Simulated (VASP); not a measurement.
Computed with PBE GGA, VASP's PBE PAW potentials (set 64) (plane waves; VASP 6.6.1).

A VASP calculation is set up with these files.

File POSCAR:
```
AlC62
1
    7.1465551589    -0.0000000000    -0.0000000000
   -0.0000000000     7.1465551589     0.0000000000
    0.0000000000     0.0000000000     7.1465551589
C Al
62 1
Direct
  0.5000000000   0.0000000000   0.0000000000
  0.6315290000   0.1316250000   0.1243470000
  0.7515280000   0.2538620000   0.0019850000
  0.8781120000   0.3684820000   0.1221750000
  0.7438120000   0.0050050000   0.2482180000
  0.8775210000   0.1215840000   0.3728630000
  0.0000000000   0.0000000000   0.0000000000
  0.1250000000   0.1250000000   0.1250000000
  0.2500000000   0.2500000000   0.0000000000
  0.3802400000   0.3681130000   0.1284560000
  0.5043850000   0.4940530000   0.0021930000
  0.6251300000   0.6247180000   0.1313860000
  0.7500000000   0.7500000000   0.0000000000
  0.8750000000   0.8750000000   0.1250000000
  0.2500000000   0.0000000000   0.2500000000
  0.3715380000   0.1233090000   0.3764650000
  0.5038180000   0.2439430000   0.2526080000
  0.7506760000   0.4949260000   0.2443760000
  0.8714330000   0.6201190000   0.3809710000
  0.5025250000  -0.0036770000   0.5009660000
  0.6257940000   0.1190110000   0.6297620000
  0.7486730000   0.2450220000   0.4956680000
  0.8748690000   0.3779720000   0.6317980000
  0.7500000000   0.0000000000   0.7500000000
  0.8750000000   0.1250000000   0.8750000000
  0.0000000000   0.5000000000   0.0000000000
  0.1250000000   0.6250000000   0.1250000000
  0.2500000000   0.7500000000   0.0000000000
  0.3750000000   0.8750000000   0.1250000000
  0.0000000000   0.2500000000   0.2500000000
  0.1250000000   0.3750000000   0.3750000000
  0.2442280000   0.5065390000   0.2457150000
  0.3691390000   0.6217670000   0.3771040000
  0.5006560000   0.7527580000   0.2564910000
  0.6250000000   0.8750000000   0.3750000000
  0.0000000000   0.0000000000   0.5000000000
  0.1250000000   0.1250000000   0.6250000000
  0.2455160000   0.2447330000   0.4961430000
  0.3719090000   0.3684650000   0.6215570000
  0.6265680000   0.6307790000   0.6255830000
  0.7482330000   0.7431760000   0.5046160000
  0.8750000000   0.8750000000   0.6250000000
  0.2500000000   0.0000000000   0.7500000000
  0.3750000000   0.1250000000   0.8750000000
  0.5029450000   0.2563200000   0.7534770000
  0.6250000000   0.3750000000   0.8750000000
  0.7517080000   0.5030940000   0.7435770000
  0.8750000000   0.6250000000   0.8750000000
  0.0000000000   0.7500000000   0.2500000000
  0.1250000000   0.8750000000   0.3750000000
  0.0000000000   0.5000000000   0.5000000000
  0.1250000000   0.6250000000   0.6250000000
  0.2500000000   0.7500000000   0.5000000000
  0.3750000000   0.8750000000   0.6250000000
  0.0000000000   0.2500000000   0.7500000000
  0.1250000000   0.3750000000   0.8750000000
  0.2500000000   0.5000000000   0.7500000000
  0.3750000000   0.6250000000   0.8750000000
  0.5000000000   0.7500000000   0.7500000000
  0.6250000000   0.8750000000   0.8750000000
  0.0000000000   0.7500000000   0.7500000000
  0.1250000000   0.8750000000   0.8750000000
  0.5023670000   0.5036430000   0.4961590000
```

File KPOINTS:
```
K-points
0
gamma
  1 1 1
0 0 0
```

**INCAR**
```
! general
SYSTEM  = AlC62
PREC    = Normal
ENCUT   = 400
LREAL   = Auto   ! projection in real space or not
LASPH   = T   ! aspherical one-centre terms
ISYM    = 0
NELECT  = 252.0

! electronic loop
EDIFF   = 1E-5   ! SCF stop (eV)
NELM    = 100   ! most electronic steps
NELMIN  = 4
ALGO    = Fast   ! Davidson, then RMM-DIIS

! smearing
ISMEAR  = 0   ! Gaussian
SIGMA   = 0.05   ! width (eV)

! functional
GGA     = PE

! spin
ISPIN   = 2
MAGMOM  = 63*0.0317
NUPDOWN = 2

! ions
IBRION  = 2   ! conjugate gradients
NSW     = 70
ISIF    = 2
EDIFFG  = -0.03   ! ionic stop

! output
LWAVE   = T
LCHARG  = F
LORBIT  = 10
```

POTCAR, in this order: C Al (PBE.64 set). Program: vasp_gam.

The cell is charged, with a uniform compensating background. The supercell is sampled at Γ alone, which is coarse: total energies, pressure and levels can be off, energies of defects by several tenths of an eV.

Problem. Estimate the energy per atom (σ→0) of the relaxed cell.

Solution. 
- energy per atom (σ→0) = -8.665 eV/atom

### OSZICAR
```
...
RMM:   4    -0.545884366991E+03   -0.45284E-06   -0.63557E-06   369   0.616E-03
  17 F= -.54588437E+03 E0= -.54588437E+03  d E =-.319227E-02  mag=     2.0000
       N       E                     dE             d eps       ncg     rms          rms(c)
DAV:   1    -0.545884797119E+03   -0.43058E-03   -0.98148E-02   688   0.893E-01    0.588E-02
RMM:   2    -0.545884887804E+03   -0.90685E-04   -0.13849E-03   640   0.105E-01    0.348E-02
RMM:   3    -0.545884892395E+03   -0.45911E-05   -0.23845E-04   646   0.394E-02    0.155E-02
RMM:   4    -0.545884895667E+03   -0.32718E-05   -0.46483E-05   485   0.162E-02
  18 F= -.54588490E+03 E0= -.54588490E+03  d E =-.528676E-03  mag=     2.0000
```

The cell is a supercell with a defect, built from C (diamond): Al_C-vac_C, charge -1.
